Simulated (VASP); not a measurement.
# Sr4Hf3ZrO12 in VASP: single point with PBEsol

Aim: the single point of Sr4Hf3ZrO12 with PBEsol.

Program: VASP 6.6.1. These are calculated values, not measurements. Logs are shortened: lines on timing, memory, paths and dates and some standing lists are left out, and cuts for length are marked.

## (1) The cell of the first run

The typed cell holds 40 atoms: a = 8.148 Å, b = 8.148 Å, c = 8.148 Å, α = 90.00°, β = 90.00°, γ = 90.00°.

## (2) Single point, PBEsol

INCAR reads:

```
PREC = Accurate ; ENCUT = 520
EDIFF = 1E-7 ; ISMEAR = -1
SIGMA = 0.05 ; LREAL = Auto
LASPH = True ; NELM = 80
ALGO = Normal ; ISIF = 2
LWAVE = False ; LCHARG = False
GGA = PS ; NBANDS = 180
ISYM = 0
```

KPOINTS reads:

```
Automatic mesh
0
Gamma
  1 1 1
  0.25 0.25 0.25
```

POSCAR reads:

```
Sr4Hf3ZrO12
1.0
    8.1477173455      0.0000000000      0.0000000000
    0.0000000000      8.1477173455      0.0000000000
    0.0000000000      0.0000000000      8.1477173455
Sr Zr Hf O
8 2 6 24
Direct
    0.9999640000      0.9880810000      0.9827010000
    0.9999360000      0.9823440000      0.4901610000
    0.9999270000      0.4828920000      0.9875840000
    0.9999080000      0.4895300000      0.4828030000
    0.4996650000      0.0109400000      0.0177560000
    0.4996660000      0.0175710000      0.5129800000
    0.4996550000      0.5181290000      0.0104040000
    0.4996400000      0.5124010000      0.5178510000
    0.2497900000      0.2502390000      0.2502780000
    0.7497980000      0.2502430000      0.2502740000
    0.2497970000      0.2502400000      0.7502780000
    0.2497940000      0.7502370000      0.2502760000
    0.2497970000      0.7502400000      0.7502690000
    0.7498000000      0.2502390000      0.7502800000
    0.7497960000      0.7502420000      0.2502730000
    0.7497940000      0.7502420000      0.7502730000
    0.2083230000      0.2169980000      0.9992840000
    0.2912750000      0.2834820000      0.5012730000
    0.2876340000      0.7835000000      0.0003690000
    0.2119450000      0.7169820000      0.5001750000
    0.7908930000      0.2148380000      0.9993000000
    0.7087200000      0.2856460000      0.5012610000
    0.7123060000      0.7856820000      0.0003250000
    0.7872820000      0.7148090000      0.5002240000
    0.9997680000      0.2209670000      0.2990140000
    0.9997830000      0.2944150000      0.7201640000
    0.9997620000      0.7972000000      0.2238340000
    0.9997680000      0.7230580000      0.7941460000
    0.4998310000      0.2795120000      0.2015400000
    0.4998160000      0.2060620000      0.7803940000
    0.4998250000      0.7032710000      0.2767080000
    0.4998190000      0.7774210000      0.7063820000
    0.2909510000      0.9995280000      0.2834550000
    0.2121180000      0.0000290000      0.7168230000
    0.2086370000      0.5009470000      0.2171020000
    0.2874720000      0.5004500000      0.7837230000
    0.7090340000      0.9994890000      0.2856010000
    0.7870560000      0.0000730000      0.7146140000
    0.7905660000      0.5009970000      0.2149500000
    0.7125400000      0.5004100000      0.7859410000
```

Potentials or basis: VASP PAW PBE potentials, release 64 (Sr_sv, Zr_sv, Hf_pv, O).

Launch:

```sh
> cat potpaw_PBE.64/Sr_sv/POTCAR potpaw_PBE.64/Zr_sv/POTCAR potpaw_PBE.64/Hf_pv/POTCAR potpaw_PBE.64/O/POTCAR > POTCAR
> mpirun -np 1 vasp_std > vasp.out
```

OUTCAR:

```text
PREC = Accurate
   ENCUT = 520
   EDIFF = 1E-7
   ISMEAR = -1
   LREAL = Auto
   LASPH = True
   NELM = 80
   ISIF = 2
   GGA = PS
   ISYM = 0

 ion  position               nearest neighbor table
   1  1.000  0.988  0.983-  27 2.51  21 2.52  17 2.53  28 2.65  34 2.77  38 2.79  23 2.87  19 2.88
                            25 3.20  26 3.29  13 3.39  16 3.39  33 3.41  37 3.42  11 3.51  14 3.51
   2  1.000  0.982  0.490-  25 2.49  38 2.52  34 2.53  27 2.64  20 2.77  24 2.79  37 2.90  33 2.91
                            26 3.16  28 3.26  12 3.40  15 3.40  18 3.42  22 3.43  13 3.49  16 3.50
   3  1.000  0.483  0.988-  28 2.51  39 2.52  35 2.53  26 2.67  17 2.75  21 2.77  40 2.86  36 2.88
                            27 3.20  25 3.32  11 3.39  14 3.39  19 3.39  23 3.40   9 3.51  10 3.51
   4  1.000  0.490  0.483-  26 2.50  24 2.53  20 2.54  25 2.65  35 2.75  39 2.77  22 2.90  18 2.91
                            28 3.17  27 3.28  36 3.39   9 3.40  10 3.40  40 3.40  12 3.50  15 3.50
   5  0.500  0.011  0.018-  30 2.50  23 2.53  19 2.54  29 2.65  33 2.75  37 2.77  21 2.90  17 2.91
                            32 3.17  31 3.28  34 3.39   9 3.40  10 3.40  38 3.40  12 3.50  15 3.50
   6  0.500  0.018  0.513-  32 2.51  37 2.52  33 2.53  30 2.67  18 2.75  22 2.77  38 2.86  34 2.88
                            31 3.20  29 3.32  11 3.39  14 3.39  20 3.39  24 3.40   9 3.51  10 3.51
   7  0.500  0.518  0.010-  29 2.49  40 2.52  36 2.53  31 2.64  19 2.77  23 2.79  39 2.90  35 2.91
                            30 3.16  32 3.26  12 3.40  15 3.40  17 3.42  21 3.43  13 3.49  16 3.50
   8  0.500  0.512  0.518-  31 2.51  22 2.52  18 2.53  32 2.65  36 2.77  40 2.79  24 2.87  20 2.88
                            29 3.20  30 3.29  13 3.39  16 3.39  35 3.41  39 3.42  11 3.51  14 3.51
   9  0.250  0.250  0.250-  35 2.09  33 2.09  25 2.09  29 2.09  17 2.09  18 2.09   5 3.40   4 3.40
                             3 3.51   6 3.51   7 3.57   2 3.57   1 3.67   8 3.67
  10  0.750  0.250  0.250-  29 2.09  25 2.09  37 2.09  39 2.09  21 2.09  22 2.09   4 3.40   5 3.40
                             3 3.51   6 3.51   7 3.57   2 3.57   8 3.67   1 3.67
  11  0.250  0.250  0.750-  18 2.07  17 2.07  36 2.08  34 2.08  26 2.08  30 2.08   3 3.39   6 3.39
                             1 3.51   8 3.51   5 3.56   4 3.56   7 3.66   2 3.66
[... 32 lines left out ...]
  39  0.791  0.501  0.215-  15 2.08  10 2.09   3 2.52   4 2.77   7 2.90   8 3.42
  40  0.713  0.500  0.786-  16 2.08  14 2.08   7 2.52   8 2.79   3 2.86   4 3.40

IMPORTANT INFORMATION: All symmetrisations will be switched off!
NOSYMM: (Re-)initialisation of all symmetry stuff for point group C_1.

----------------------------------------------------------------------------------------

                                     Primitive cell

  volume of cell :     540.8886

  direct lattice vectors                    reciprocal lattice vectors
     8.147717346  0.000000000  0.000000000     0.122733762  0.000000000  0.000000000
     0.000000000  8.147717346  0.000000000     0.000000000  0.122733762  0.000000000
     0.000000000  0.000000000  8.147717346     0.000000000  0.000000000  0.122733762

  length of vectors
     8.147717346  8.147717346  8.147717346     0.122733762  0.122733762  0.122733762

  position of ions in fractional coordinates (direct lattice)
     0.999964000  0.988081000  0.982701000
     0.999936000  0.982344000  0.490161000
     0.999927000  0.482892000  0.987584000
     0.999908000  0.489530000  0.482803000
     0.499665000  0.010940000  0.017756000
     0.499666000  0.017571000  0.512980000
[... 32 lines left out ...]
     0.790566000  0.500997000  0.214950000
     0.712540000  0.500410000  0.785941000

  ion indices of the primitive-cell ions
   primitive index   ion index
                 1           1
                 2           2
                 3           3
                 4           4
                 5           5
                 6           6
[... 32 lines left out ...]
                39          39
                40          40

----------------------------------------------------------------------------------------

 KPOINTS: Automatic mesh

Automatic generation of k-mesh.
 Grid dimensions read from file:
 generate k-points for:    1    1    1

 Generating k-lattice:

  Cartesian coordinates                     Fractional coordinates (reciprocal lattice)
     0.122733762  0.000000000  0.000000000     1.000000000  0.000000000  0.000000000
     0.000000000  0.122733762  0.000000000     0.000000000  1.000000000  0.000000000
     0.000000000  0.000000000  0.122733762     0.000000000  0.000000000  1.000000000

  Length of vectors
     0.122733762  0.122733762  0.122733762

  Shift w.r.t. Gamma in fractional coordinates (k-lattice)
     0.250000000  0.250000000  0.250000000

 Subroutine IBZKPT returns following result:
 ===========================================

 Found      4 irreducible k-points:

 Following reciprocal coordinates:
            Coordinates               Weight
  0.250000  0.250000  0.250000      2.000000
 -0.250000  0.250000  0.250000      2.000000
 -0.250000 -0.250000  0.250000      2.000000
  0.250000 -0.250000  0.250000      2.000000
   k-points           NKPTS =      4   k-points in BZ     NKDIM =      4   number of bands    NBANDS=    180
   number of dos      NEDOS =    301   number of ions     NIONS =     40
   total plane-waves  NPLWV = 262144
   dimension x,y,z NGX =    64 NGY =   64 NGZ =   64
   dimension x,y,z NGXF=   128 NGYF=  128 NGZF=  128
   ions per type =               8   2   6  24
   NGX,Y,Z   is equivalent  to a cutoff of  13.06, 13.06, 13.06 a.u.
   NGXF,Y,Z  is equivalent  to a cutoff of  26.12, 26.12, 26.12 a.u.
 SYSTEM =  unknown system
   PREC   = accura    normal or accurate (medium, high low for compatibility)
   ISTART =      0    job   : 0-new  1-cont  2-samecut
   ICHARG =      2    charge: 1-file 2-atom 10-const
   ISPIN  =      1    spin polarized calculation?
   LNONCOLLINEAR =      F non collinear calculations
   LSORBIT =      F    spin-orbit coupling
   LASPH  =      T    aspherical Exc in radial PAW
   ENCUT  =  520.0 eV  38.22 Ry    6.18 a.u.  15.15 15.15 15.15*2*pi/ulx,y,z
   NELM   =     80;   NELMIN=  2; NELMDL= -5     # of ELM steps
   EDIFF  = 0.1E-06   stopping-criterion for ELM
   LREAL  =      T    real-space projection
   EDIFFG = 0.1E-05   stopping-criterion for IOM
   NSW    =      0    number of steps for IOM
   IBRION =     -1    ionic relax: 0-MD 1-quasi-New 2-CG
   NFREE  =      0    steps in history (QN), initial steepest desc. (CG)
   ISIF   =      2    stress and relaxation
   ISYM   =      0    0-nonsym 1-usesym 2-fastsym
   POTIM  = 0.5000    time-step for ionic-motion
   TEBEG  =    0.0;   TEEND  =   0.0 temperature during run
   PSTRESS=    0.0 pullay stress
   NELECT =     308.0000    total number of electrons
   NUPDOWN=      -1.0000    fix difference up-down
   EMIN   =  10.00;   EMAX   =-10.00  energy-range for DOS
   EFERMI =   0.00;   METHOD = LEGACY
   ISMEAR =    -1;   SIGMA  =   0.05  broadening in eV -4-tet -1-fermi 0-gaus
   EFERMI_NEDOS =   21; number of points for ismear=-14 and -15
   IALGO  =     38    algorithm
   IMIX   =      4    mixing-type and parameters
     AMIX     =   0.40;   BMIX     =  1.00
     AMIX_MAG =   1.60;   BMIX_MAG =  1.00
  volume/ion in A,a.u.               =      13.52        91.25
  Fermi-wavevector in a.u.,A,eV,Ry     =   1.356925  2.564216 25.051658  1.841245
  Thomas-Fermi vector in A             =   2.483887
   LORBIT       =      0    0 simple, 1 ext, 2 COOP (PROOUT), +10 PAW based schemes
   GGA     = PS    functional components
   LHFCALC =     F    Hartree Fock is set to
   AEXX    =    0.0000 exact exchange contribution
   IVDW    =     0    specifies the selected vdW correction
   LEPSILON=     F    determine dielectric tensor
   LRPA    =     F    only Hartree local field effects (RPA)
 non-spin polarized calculation
  energy-cutoff  :      520.00
  volume of cell :      540.89
 maximum number of plane-waves:     14558
 NGX is ok and might be reduce to    64
   NGX = 31   NGY = 31   NGZ = 31

 number of electron     308.0000043 magnetization

 Free energy of the ion-electron system (eV)
  ---------------------------------------------------
  ext. energy  EPLUGINS =         0.00000000
  ---------------------------------------------------
  free energy    TOTEN  =      -358.76968206 eV

  energy without entropy =     -358.76968206  energy(sigma->0) =     -358.76968206

 E-fermi :   3.6253     XC(G=0): -11.1106

 val. band max:        2.3130848044   @ k =   0.2500   0.2500   0.2500
 cond. band min:       6.9008507937   @ k =   0.2500  -0.2500   0.2500
 fundamental gap:      4.5877659893
 Fermi energy:         3.6252573856

 k-point     1 :       0.2500    0.2500    0.2500
  band No.  band energies     occupation
      1     -44.2357      2.00000
      2     -44.2301      2.00000
      3     -29.6690      2.00000
      4     -29.6658      2.00000
      5     -29.6561      2.00000
      6     -29.6540      2.00000
[... 158 lines left out ...]
    165       8.2127      0.00000
    166       8.3505      0.00000

 k-point     2 :      -0.2500    0.2500    0.2500
  band No.  band energies     occupation
      1     -44.2357      2.00000
      2     -44.2301      2.00000
      3     -29.6690      2.00000
      4     -29.6658      2.00000
      5     -29.6561      2.00000
      6     -29.6540      2.00000
[... 158 lines left out ...]
    165       8.2101      0.00000
    166       8.3485      0.00000

 k-point     3 :      -0.2500   -0.2500    0.2500
  band No.  band energies     occupation
      1     -44.2357      2.00000
      2     -44.2301      2.00000
      3     -29.6690      2.00000
      4     -29.6657      2.00000
      5     -29.6561      2.00000
      6     -29.6541      2.00000
[... 158 lines left out ...]
    165       8.2188      0.00000
    166       8.3137      0.00000

 k-point     4 :       0.2500   -0.2500    0.2500
  band No.  band energies     occupation
      1     -44.2357      2.00000
      2     -44.2301      2.00000
      3     -29.6690      2.00000
      4     -29.6657      2.00000
      5     -29.6561      2.00000
      6     -29.6541      2.00000
[... 158 lines left out ...]
    165       8.2130      0.00000
    166       8.3125      0.00000
 [bands above 166 left out]

------------------------ aborting loop because EDIFF is reached ----------------------------------------

  FORCE on cell =-STRESS in cart. coord.  units (eV):
  Direction    XX          YY          ZZ          XY          YZ          ZX
  --------------------------------------------------------------------------------------
  -------------------------------------------------------------------------------------
  Total       -3.8612868     -1.7940459     -1.7867111     -0.0576148      2.0799390     -0.0482207
  in kB      -11.4375966     -5.3141802     -5.2924535     -0.1706619      6.1610299     -0.1428357
  external PRESSURE =      -7.3480768 kB  Pullay stress =       0.0000000 kB

 VOLUME and BASIS-vectors are now :
 -----------------------------------------------------------------------------
  energy-cutoff  :      520.00
  volume of cell :      540.89
      direct lattice vectors                 reciprocal lattice vectors
     8.147717346  0.000000000  0.000000000     0.122733762  0.000000000  0.000000000
     0.000000000  8.147717346  0.000000000     0.000000000  0.122733762  0.000000000
     0.000000000  0.000000000  8.147717346     0.000000000  0.000000000  0.122733762

 POSITION                                       TOTAL-FORCE (eV/Angst)
 -----------------------------------------------------------------------------------
      8.14742      8.05060      8.00677        -0.004411      0.006571     -0.014004
      8.14720      8.00386      3.99369        -0.004883     -0.014433      0.012166
      8.14712      3.93447      8.04656        -0.004181     -0.003321      0.002579
      8.14697      3.98855      3.93374        -0.004057      0.015636     -0.004534
      4.07113      0.08914      0.14467         0.004798     -0.014733      0.005260
      4.07114      0.14316      4.17962         0.003695      0.005284     -0.002918
[... 32 lines left out ...]
      6.44131      4.08198      1.75135        -0.045022      0.161766      0.043775
      5.80557      4.07720      6.40363         0.066366     -0.000892     -0.068472
 -----------------------------------------------------------------------------------
    total drift:                                0.006605     -0.009709     -0.009223

  FREE ENERGIE OF THE ION-ELECTRON SYSTEM (eV)
  ---------------------------------------------------
  free  energy   TOTEN  =      -358.7696820603 eV

  energy  without entropy=     -358.7696820603  energy(sigma->0) =     -358.76968206
```

It took 22 min on 1 thread of AMD EPYC 7R13, shared host; peak memory 0.71 GiB.

What came out:

```yaml
Free_energy: -358.7697 eV
Pressure: -0.7 GPa
Largest_force: 0.176 eV/Å
Band_gap_on_the_k_mesh: 4.59 eV
```

Forces in eV/Å, atoms in the order of the input:
```
Sr  -0.004  0.007 -0.014
Sr  -0.005 -0.014  0.012
Sr  -0.004 -0.003  0.003
Sr  -0.004  0.016 -0.005
Sr   0.005 -0.015  0.005
Sr   0.004  0.005 -0.003
Sr   0.005  0.015 -0.013
Sr   0.003 -0.007  0.015
Zr  -0.001  0.002  0.003
Zr  -0.002  0.001  0.003
Hf   0.002 -0.001 -0.003
Hf   0.001 -0.001 -0.002
Hf   0.001 -0.002 -0.001
Hf   0.001 -0.001 -0.002
Hf   0.002 -0.001 -0.002
Hf   0.002 -0.002 -0.001
O    0.043  0.021 -0.155
O   -0.044 -0.021  0.154
O   -0.063 -0.041 -0.010
O    0.064  0.042  0.010
O   -0.046  0.044 -0.157
O    0.044 -0.043  0.155
O    0.068 -0.067 -0.004
O   -0.068  0.065  0.002
O    0.002 -0.002 -0.025
O    0.001 -0.072  0.036
O    0.002 -0.076  0.033
O    0.001  0.033 -0.072
O   -0.001  0.002  0.024
O    0.000  0.072 -0.037
O   -0.004  0.079 -0.029
O   -0.001 -0.031  0.075
O   -0.044 -0.169 -0.022
O    0.064  0.007  0.045
O    0.043  0.169  0.022
O   -0.064 -0.007 -0.041
O    0.044 -0.163 -0.044
O   -0.066  0.001  0.068
O   -0.045  0.162  0.044
O    0.066 -0.001 -0.068
```

Levels at points of the mesh, in eV from the valence-band top:
| k point | band 150 | band 151 | band 152 | band 153 | band 154 | band 155 | band 156 | band 157 | band 158 | band 159 |
| --- | --- | --- | --- | --- | --- | --- | --- | --- | --- | --- |
| (0.25, 0.25, 0.25) | -0.12 | -0.10 | -0.01 | 0.00 | 0.00 | 4.61 | 4.72 | 4.77 | 4.96 | 5.02 |

Caveat: the PAW data sets were made with another functional, which shifts forces and pressure a little; spin-orbit coupling is left out, which moves the levels of the heavy elements; a shifted mesh leaves out Γ, where band edges can lie. A k mesh can miss the band edges.
